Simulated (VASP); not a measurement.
# Driving VASP from ASE on TiSb2

Do ASE scripts that read TiSb2 from different structure formats give one answer, and do several routes find one equilibrium volume? All runs use PBEsol. Left out of this account: 1 further run (self-consistent run: a reference on another mesh). The start is a cell from a database of measured crystal structures.

Calculated with VASP 6.6.1; PBEsol; plane waves and PAW (Ti_sv, Sb).

**1. The structure**

The structure is tetragonal, space group I4/mcm (No. 140). The conventional cell has a = 6.660 Å, b = 6.660 Å, c = 5.818 Å, α = 90.00°, β = 90.00°, γ = 90.00°. Nearest to Ti lie 2 Ti at 2.91 Å and 8 Sb at 2.92 Å. Sb has 1 Sb at 2.85 Å and 4 Ti at 2.92 Å nearest. Farther neighbours are not listed.

Coordinates:

```xyz
6
Lattice="-3.3300 3.3300 2.9090 3.3300 -3.3300 2.9090 3.3300 3.3300 -2.9090" Properties=species:S:1:pos:R:3 pbc="T T T"
Ti    0.0000    0.0000    1.4545
Ti    0.0000    0.0000    4.3635
Sb    1.0094    4.3394    0.0000
Sb    2.3206    1.0094    0.0000
Sb    2.3206   -1.0094    2.9090
Sb    1.0094    2.3206    2.9090
```

**2. Total energy, forces and stress (PBEsol, through ASE)**

A single point through ASE, with the structure read from a POSCAR.

run.py reads:

```python
import numpy as np
from ase.calculators.vasp import Vasp
from ase.io import read
from ase.dft.bandgap import bandgap

atoms = read('structure.vasp')

calc = Vasp(
    xc='pbesol',
    pp='PBE',
    prec='Accurate',
    encut=400,
    ediff=1e-06,
    nelm=100,
    ismear=-1,
    sigma=0.05,
    lreal=False,
    algo='Normal',
    nbands=28,
    lasph=True,
    lorbit=11,
    lwave=False,
    lcharg=False,
    kpar=4,
    isif=2,
    pp_version='64',
    setups={'Ti': '_sv', 'Sb': ''},
    kpts=(7, 7, 7),
    gamma=True,
    txt='vasp.out',
)
atoms.calc = calc

print("energy (eV):", round(atoms.get_potential_energy(), 6))
print("Fermi level (eV):", round(calc.get_fermi_level(), 4))
print("forces (eV/A):")
print(np.round(atoms.get_forces(), 4))
print("stress (GPa, Voigt, tension positive):", np.round(atoms.get_stress() * 160.21766, 3))
gap, p1, p2 = bandgap(calc, direct=False)
print("gap on the mesh (eV):", round(gap, 4))
```

structure.vasp reads:

```
TiSb2
1.0
   -3.3300000000      3.3300000000      2.9090000000
    3.3300000000     -3.3300000000      2.9090000000
    3.3300000000      3.3300000000     -2.9090000000
Ti Sb
2 4
Direct
    0.2500000000      0.2500000000      0.0000000000
    0.7500000000      0.7500000000      0.0000000000
    0.6515600000      0.1515600000      0.8031200000
    0.1515600000      0.3484400000      0.5000000000
    0.3484400000      0.8484400000      0.1968800000
    0.8484400000      0.6515600000      0.5000000000
```

Potentials, in the order of the species: Ti_sv and Sb (PBE family, release 64).

On the command line:

```console
export ASE_VASP_COMMAND="mpirun -np 4 vasp_std"
python run.py
```

What it wrote:

```text
energy (eV): -37.703986
Fermi level (eV): 9.5444
forces (eV/A):
[[ 0.     -0.     -0.    ]
 [-0.     -0.     -0.    ]
 [ 0.1326  0.1326  0.    ]
 [-0.1326  0.1326  0.    ]
 [-0.1326 -0.1326 -0.    ]
 [ 0.1326 -0.1326 -0.    ]]
stress (GPa, Voigt, tension positive): [ 1.81   1.81   3.154 -0.    -0.    -0.   ]
gap on the mesh (eV): 0.0
```

The job ended after 39 s (4 MPI ranks of AMD EPYC 7R43, shared host; peak memory 0.88 GiB; 2.4 min of CPU time).

The logs omit lines about the potential files and the build; timing stands in the text.

The INCAR that ASE wrote:

```
ENCUT = 400.000000
SIGMA = 0.050000
EDIFF = 1.00e-06
ALGO = Normal
GGA = PS
PREC = Accurate
ISIF = 2
ISMEAR = -1
KPAR = 4
LORBIT = 11
NBANDS = 28
NELM = 100
LASPH = .TRUE.
LCHARG = .FALSE.
LWAVE = .FALSE.
LREAL = .FALSE.
```

ASE turned this into the KPOINTS:

```
KPOINTS created by Atomic Simulation Environment
0
Gamma
7 7 7
0 0 0
```

VASP's own log, vasp.out:

```text
[banner, memory and clock lines left out]
running    4 mpi-ranks, on    1 nodes
 distrk:  each k-point on    1 cores,    4 groups
 distr:  one band on    1 cores,    1 groups

 POSCAR found type information on POSCAR TiSb
 POSCAR found :  2 types and       6 ions
|                                                                             |
|               ----> ADVICE to this user running VASP <----                  |
|                                                                             |
|     You enforced a specific xc type in the INCAR file but a different       |
|     [... a line on the potential file left out ...]
|     I HOPE YOU KNOW WHAT YOU ARE DOING!                                     |
|                                                                             |

 LDA part: xc-table for (Slater+PW92), standard interpolation
 POSCAR, INCAR and KPOINTS ok, starting setup
 FFT: planning ... GRIDC
 FFT: planning ... GRID_SOFT
 FFT: planning ... GRID
 WAVECAR not read
 entering main loop
       N       E                     dE             d eps       ncg     rms          rms(c)
DAV:   1     0.380097851865E+03    0.38010E+03   -0.17082E+04  2288   0.126E+03
DAV:   2     0.836551898498E+01   -0.37173E+03   -0.36285E+03  2380   0.382E+02
DAV:   3    -0.358431760342E+02   -0.44209E+02   -0.43473E+02  3636   0.118E+02
DAV:   4    -0.402385353232E+02   -0.43954E+01   -0.43741E+01  3512   0.311E+01
DAV:   5    -0.405018878262E+02   -0.26335E+00   -0.26326E+00  3196   0.623E+00    0.145E+01
DAV:   6    -0.394001929309E+02    0.11017E+01   -0.43025E+01  3220   0.384E+01    0.905E+00
DAV:   7    -0.378531072555E+02    0.15471E+01   -0.15699E+01  3148   0.231E+01    0.496E+00
DAV:   8    -0.377127142679E+02    0.14039E+00   -0.13072E+00  2864   0.793E+00    0.903E-01
DAV:   9    -0.377099144966E+02    0.27998E-02   -0.68664E-02  3380   0.203E+00    0.533E-01
DAV:  10    -0.377096930341E+02    0.22146E-03   -0.11587E-02  3584   0.861E-01    0.120E-01
DAV:  11    -0.377095009510E+02    0.19208E-03   -0.22967E-03  3108   0.345E-01    0.583E-02
DAV:  12    -0.377094844319E+02    0.16519E-04   -0.18822E-04  3128   0.831E-02    0.514E-03
DAV:  13    -0.377094830550E+02    0.13769E-05   -0.64055E-06  2888   0.195E-02    0.271E-03
DAV:  14    -0.377094832218E+02   -0.16681E-06   -0.45356E-07  1624   0.432E-03
   1 F= -.37709483E+02 E0= -.37703986E+02  d E =-.109954E-01
```

From OUTCAR (step 2):

```text
ion  position               nearest neighbor table
   1  0.250  0.250  0.000-   2 2.91   2 2.91   4 2.92   4 2.92   6 2.92   6 2.92   3 2.92   5 2.92
                             3 2.92   5 2.92
   2  0.750  0.750  0.000-   1 2.91   1 2.91   6 2.92   6 2.92   4 2.92   4 2.92   5 2.92   3 2.92
                             5 2.92   3 2.92
   3  0.652  0.152  0.803-   5 2.85   2 2.92   1 2.92   2 2.92   1 2.92   5 3.45   5 3.45   6 3.54
                             4 3.54   4 3.54   6 3.54   6 3.58   4 3.58   4 3.58   6 3.58
   4  0.152  0.348  0.500-   6 2.85   1 2.92   2 2.92   1 2.92   2 2.92   6 3.45   6 3.45   5 3.54
                             3 3.54   3 3.54   5 3.54   3 3.58   5 3.58   3 3.58   5 3.58
   5  0.348  0.848  0.197-   3 2.85   1 2.92   2 2.92   1 2.92   2 2.92   3 3.45   3 3.45   6 3.54
                             4 3.54   6 3.54   4 3.54   6 3.58   4 3.58   6 3.58   4 3.58
   6  0.848  0.652  0.500-   4 2.85   2 2.92   1 2.92   2 2.92   1 2.92   4 3.45   4 3.45   5 3.54
                             3 3.54   3 3.54   5 3.54   3 3.58   5 3.58   5 3.58   3 3.58

  LATTYP: Found a body centered tetragonal cell.
 ALAT       =     6.6600000000
 C/A-ratio  =     0.8735735736

 Subroutine GETGRP returns: Found 16 space group operations
 (whereof  8 operations were pure point group operations)

The static configuration has the point symmetry C_4h.
 The point group associated with its full space group is D_4h.

 Found     40 irreducible k-points:

   k-points           NKPTS =     40   k-points in BZ     NKDIM =     40   number of bands    NBANDS=     28

   dimension x,y,z NGX =    36 NGY =   36 NGZ =   36
   dimension x,y,z NGXF=    72 NGYF=   72 NGZF=   72

   ENCUT  =  400.0 eV  29.40 Ry    5.42 a.u.   9.03  9.03  9.03*2*pi/ulx,y,z

   NELECT =      44.0000    total number of electrons

 k-points in reciprocal lattice and weights: KPOINTS created by Atomic Simulation Env
   0.00000000  0.00000000  0.00000000       0.003
   0.14285714 -0.00000000  0.00000000       0.023
   0.28571429 -0.00000000  0.00000000       0.023
   0.42857143 -0.00000000  0.00000000       0.023
   0.14285714  0.14285714  0.00000000       0.023
   0.28571429  0.14285714  0.00000000       0.047
   0.42857143  0.14285714  0.00000000       0.047
  -0.42857143  0.14285714 -0.00000000       0.047
  -0.28571429  0.14285714 -0.00000000       0.047
[...]
-0.42857143  0.42857143  0.42857143       0.012
  -0.42857143 -0.42857143  0.42857143       0.006

 average (electrostatic) potential at core
       1 -71.2084       2 -71.2084       3 -82.8933       4 -82.8933       5 -82.8933
       6 -82.8933

 E-fermi :   9.5444

 k-point     1 :       0.0000    0.0000    0.0000
  band No.  band energies     occupation
    ...
     18       6.6128      2.00000
     19       6.6128      2.00000
     20       7.0912      2.00000
     21       7.9696      2.00000
     22       8.7188      2.00000
     23       9.9578      0.00051
     24      10.3742      0.00000
     25      11.0190      0.00000
     26      11.0190      0.00000
     27      11.3027      0.00000
    ...

 k-point     2 :       0.1429   -0.0000    0.0000
  band No.  band energies     occupation
    ...
     18       6.8119      2.00000
     19       7.0387      2.00000
     20       7.3154      2.00000
     21       7.9364      2.00000
     22       8.7290      2.00000
     23      10.2498      0.00000
     24      10.3671      0.00000
     25      10.8645      0.00000
     26      10.9139      0.00000
     27      11.3738      0.00000
    ...

 k-point     3 :       0.2857   -0.0000    0.0000
  band No.  band energies     occupation
    ...
     18       7.4567      2.00000
     19       7.6044      2.00000
     20       7.9147      2.00000
     21       8.5317      2.00000
     22       8.8012      2.00000
     23      10.2103      0.00000
     24      10.4305      0.00000
     25      10.5865      0.00000
     26      10.6618      0.00000
     27      11.4254      0.00000
    ...

  Total       -1.4577150     -1.4577150     -2.5404110      0.0000000      0.0000000      0.0000000
  in kB      -18.1005183    -18.1005183    -31.5444086      0.0000000      0.0000000      0.0000000
  external PRESSURE =     -22.5818151 kB  Pullay stress =       0.0000000 kB

  energy-cutoff  :      400.00
  volume of cell :      129.03
      direct lattice vectors                 reciprocal lattice vectors
    -3.330000000  3.330000000  2.909000000     0.000000000  0.150150150  0.171880371
     3.330000000 -3.330000000  2.909000000     0.150150150  0.000000000  0.171880371
     3.330000000  3.330000000 -2.909000000     0.150150150  0.150150150  0.000000000

 POSITION                                       TOTAL-FORCE (eV/Angst)
 -----------------------------------------------------------------------------------
      0.00000      0.00000      1.45450         0.000000     -0.000000     -0.000000
      0.00000      0.00000      4.36350        -0.000000     -0.000000     -0.000000
      1.00939      4.33939      0.00000         0.132637      0.132637      0.000000
      2.32061      1.00939      0.00000        -0.132637      0.132637      0.000000
      2.32061     -1.00939      2.90900        -0.132637     -0.132637     -0.000000
      1.00939      2.32061      2.90900         0.132637     -0.132637     -0.000000
 -----------------------------------------------------------------------------------
    total drift:                                0.000000     -0.000000     -0.000000

  FREE ENERGIE OF THE ION-ELECTRON SYSTEM (eV)
  ---------------------------------------------------
  free  energy   TOTEN  =       -37.7094832218 eV

  energy  without entropy=      -37.6984877935  energy(sigma->0) =      -37.70398551

 total charge
# of ion       s       p       d       tot
------------------------------------------
    1        2.156   6.098   1.995  10.249
    2        2.156   6.098   1.995  10.249
    3        1.155   1.252   0.046   2.453
    4        1.155   1.252   0.046   2.453
    5        1.155   1.252   0.046   2.453
    6        1.155   1.252   0.046   2.453
--------------------------------------------------
tot          8.932  17.205   4.176  30.313

[... 3 further parts left out ...]
```

The PAW data sets were made with PBE, which is usual practice but a small mismatch for other functionals. At this level the cell is under a tension of 2.3 GPa, so at these settings it is away from equilibrium.

Numbers from this step:

```
SCF cycles              : 14
electrons               : 44
bands                   : 28
irreducible k-points    : 40
symmetry operations     : 16
free energy (TOTEN)     : -37.71 eV
energy at zero smearing : -37.70 eV
Fermi energy            : 9.544 eV
pressure                : -2.258 GPa
metallic                : yes
```

Force by atom:

```tsv
atom	x (eV/Å)	y (eV/Å)	z (eV/Å)	size
Ti1	0.000	0.000	0.000	0.000
Ti2	0.000	0.000	0.000	0.000
Sb3	0.133	0.133	0.000	0.188
Sb4	-0.133	0.133	0.000	0.188
Sb5	-0.133	-0.133	0.000	0.188
Sb6	0.133	-0.133	0.000	0.188
```

The pressure is -2.26 GPa and the largest force 0.188 eV/Å, so the cell is not at a minimum at these settings.

(Part 1 of 4 ends here.)

[Lines on the potential files, build, host, timing and source positions are cut from VASP's logs without a mark.]

[Logs are printed without paths, hosts, clocks, repeated set-up lines and the standing remarks that a program may print on its own settings, such as how far it seeks lower states.]

[Hosts, paths, dates, database ids (printed as entryN), source tags and the programs' standing remarks are cut or masked in the printed files.]

[A measured line is paired with the nearest computed mode of its activity, which favours agreement.]

[In band tables of VASP the shares of atoms and orbitals are scaled to a sum of 1 inside the atoms' spheres.]
